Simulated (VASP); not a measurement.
All values below come from PBEsol GGA, VASP's PBE PAW potentials (set 64) (plane waves; VASP).

A VASP calculation is set up with these files.

### INCAR
```
# general
SYSTEM             =ZnS
PREC               =Accurate
ENCUT              =500
LREAL              =.FALSE.
LASPH              =.TRUE.

# electronic loop
EDIFF              =1E-6
NELM               =100
ALGO               =Normal
LMAXMIX            =4

# smearing
ISMEAR             =0
SIGMA              =0.05

# functional
GGA                =PS

# ions
IBRION             =2
NSW                =30
ISIF               =3
EDIFFG             =-0.01

# output
LWAVE              =.FALSE.
LCHARG             =.FALSE.

# other
LATTICE_CONSTRAINTS=.FALSE. .FALSE. .TRUE.
```

**KPOINTS**
```
K-points
0
G
6 6 4
0 0 0
```

File POSCAR:
```
ZnS
1
    3.8639345760     0.0000000000     0.0000000000
    0.0000000000     3.7881711529     0.0000000000
    0.0000000000     0.0000000000     5.3059840536
Zn S
2 2
Direct
  0.0000000000   1.0000000000   1.0000000000
  0.5000000000   0.5000000000   0.5000000000
  0.5000000000   0.0000000000   0.2500000000
  1.0000000000   0.5000000000   0.7500000000
```

POTCAR, in this order: Zn S (PBE.64 set). Program: vasp_std.

The run wrote:

**OSZICAR**
```
       N       E                     dE             d eps       ncg     rms          rms(c)
DAV:   1     0.230158618814E+03    0.23016E+03   -0.17542E+04  2112   0.193E+03
DAV:   2     0.600239870182E+01   -0.22416E+03   -0.21887E+03  2226   0.371E+02
DAV:   3    -0.154763770560E+02   -0.21479E+02   -0.21353E+02  2478   0.117E+02
DAV:   4    -0.159717123089E+02   -0.49534E+00   -0.49480E+00  2472   0.183E+01
DAV:   5    -0.159803679748E+02   -0.86557E-02   -0.86550E-02  2484   0.243E+00    0.101E+01
DAV:   6    -0.151548073327E+02    0.82556E+00   -0.22049E+00  2956   0.471E+01    0.768E+00
DAV:   7    -0.151830350132E+02   -0.28228E-01   -0.18084E+00  2184   0.812E+00    0.338E+00
DAV:   8    -0.151652884856E+02    0.17747E-01   -0.81067E-02  2872   0.391E+00    0.114E+00
DAV:   9    -0.151647599700E+02    0.52852E-03   -0.18962E-02  2866   0.231E+00    0.249E-01
DAV:  10    -0.151648789844E+02   -0.11901E-03   -0.10453E-03  2428   0.362E-01    0.164E-01
DAV:  11    -0.151649900694E+02   -0.11108E-03   -0.19351E-04  2346   0.158E-01    0.856E-02
DAV:  12    -0.151649858580E+02    0.42115E-05   -0.35491E-05  2586   0.115E-01    0.110E-02
DAV:  13    -0.151649869391E+02   -0.10811E-05   -0.22819E-06  1972   0.184E-02    0.421E-03
DAV:  14    -0.151649871036E+02   -0.16455E-06   -0.56144E-07  1488   0.106E-02
   1 F= -.15164987E+02 E0= -.15164987E+02  d E =-.151650E+02
       N       E                     dE             d eps       ncg     rms          rms(c)
DAV:   1    -0.151661595418E+02   -0.11726E-02   -0.36758E-01  2166   0.430E+00    0.234E-01
DAV:   2    -0.151667984954E+02   -0.63895E-03   -0.82161E-03  2478   0.729E-01    0.760E-02
DAV:   3    -0.151667730073E+02    0.25488E-04   -0.19737E-04  2524   0.127E-01    0.573E-02
DAV:   4    -0.151667542187E+02    0.18789E-04   -0.70251E-05  2378   0.604E-02    0.162E-02
DAV:   5    -0.151667554817E+02   -0.12630E-05   -0.18274E-05  2250   0.324E-02    0.104E-02
DAV:   6    -0.151667554385E+02    0.43147E-07   -0.32373E-07  1122   0.639E-03
   2 F= -.15166755E+02 E0= -.15166755E+02  d E =-.176833E-02
       N       E                     dE             d eps       ncg     rms          rms(c)
DAV:   1    -0.151668408028E+02   -0.85321E-04   -0.19940E-01  2166   0.317E+00    0.173E-01
DAV:   2    -0.151671895988E+02   -0.34880E-03   -0.44887E-03  2466   0.541E-01    0.564E-02
DAV:   3    -0.151671760882E+02    0.13511E-04   -0.10972E-04  2504   0.943E-02    0.425E-02
DAV:   4    -0.151671658244E+02    0.10264E-04   -0.38371E-05  2342   0.445E-02    0.120E-02
DAV:   5    -0.151671665485E+02   -0.72410E-06   -0.10025E-05  2226   0.239E-02    0.767E-03
DAV:   6    -0.151671665339E+02    0.14583E-07   -0.18597E-07  1092   0.472E-03
   3 F= -.15167167E+02 E0= -.15167167E+02  d E =-.217943E-02
```

OUTCAR:
```
------------------------ aborting loop because EDIFF is reached ----------------------------------------
  FORCE on cell =-STRESS in cart. coord.  units (eV):
  Direction    XX          YY          ZZ          XY          YZ          ZX
  --------------------------------------------------------------------------------------
  Total       -0.8626300      0.0562041     -0.0155668      0.0000000      0.0000000      0.0000000
  in kB      -17.8120944      1.1605357     -0.3214333      0.0000000      0.0000000      0.0000000
  external PRESSURE =      -5.6576640 kB  Pullay stress =       0.0000000 kB
  volume of cell :       77.59
      direct lattice vectors                 reciprocal lattice vectors
     3.863934576  0.000000000  0.000000000     0.258803554  0.000000000  0.000000000
     0.000000000  3.788171153  0.000000000     0.000000000  0.263979625  0.000000000
     0.000000000  0.000000000  5.301036265     0.000000000  0.000000000  0.188642362
  FREE ENERGIE OF THE ION-ELECTRON SYSTEM (eV)
  ---------------------------------------------------
  free  energy   TOTEN  =       -15.1671665339 eV

  energy  without entropy=      -15.1671665339  energy(sigma->0) =      -15.16716653

 reached required accuracy - stopping structural energy minimisation
```
(Selected blocks of OUTCAR.)

File CONTCAR:
```
ZnS
   1.00000000000000
     3.8639345760000001    0.0000000000000000    0.0000000000000000
     0.0000000000000000    3.7881711528999999    0.0000000000000000
     0.0000000000000000    0.0000000000000000    5.3010362650470491
  Zn              S
     2     2
Direct
     0.0000000000000000    0.0000000000000000    0.0017743864845386
     0.5000000000000000    0.5000000000000000    0.5017743864845386
     0.5000000000000000    0.0000000000000000    0.2482256135154614
     0.0000000000000000    0.5000000000000000    0.7482256135154614
```

The compound is ZnS in the zinc blende structure. This cell is a film held at an in-plane strain of +2 % and +0 %. Symmetry was kept, so distortions that lower it aren't found.
